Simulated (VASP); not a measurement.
The cell holds one AlN (zinc blende) (110) slab, with vacuum along c, ions free to move until forces fall under 0.03 eV/Å, no reconstruction beyond this cell, dipole correction on. Ionisation potential and electron affinity count from the cell's own band edges, surface states included.

Consider the following.

```xyz
20
Lattice="4.4011 0.0000 0.0000 0.0000 3.1121 0.0000 0.0000 0.0000 30.6328" Properties=species:S:1:pos:R:3 pbc="T T T"
Al     4.2219     0.0000    22.1229
Al     2.2117     1.5560    20.8179
Al     0.0118     0.0000    19.1998
Al     2.2183     1.5560    17.6574
Al     0.0175     0.0000    16.0941
Al     2.2181     1.5560    14.5387
Al     0.0177     0.0000    12.9754
Al     2.2124     1.5560    11.4330
Al     0.0112     0.0000     9.8149
Al     2.0213     1.5560     8.5099
N      1.1283     0.0000    20.7787
N      3.3504     1.5560    22.3132
N      1.1170     0.0000    17.6533
N      3.3102     1.5560    19.2156
N      1.1178     0.0000    14.5372
N      3.3184     1.5560    16.0956
N      1.1096     0.0000    11.4172
N      3.3176     1.5560    12.9795
N      1.1498     0.0000     8.3196
N      3.3288     1.5560     9.8541
```

The numbers are results of PBE GGA, VASP's PBE PAW potentials (set 64) (plane waves; VASP), not measurements. Settings: 450 eV cut-off, 5×7×1 Γ-centred mesh, Gaussian smearing of 0.050 eV, potentials Al N.

Slab and bulk use different k-meshes, so the surface energy is good to a few per cent at best.

Task: Predict its surface energy, ionisation potential, electron affinity.

Result: 
```yaml
surface_energy: 140 meV/Å²
ionisation_potential: 5.65 eV
electron_affinity: 2.93 eV
```

The cell is a thin slab with vacuum, built from AlN (zinc blende, a metastable form; wurtzite is the usual one): (110) face.
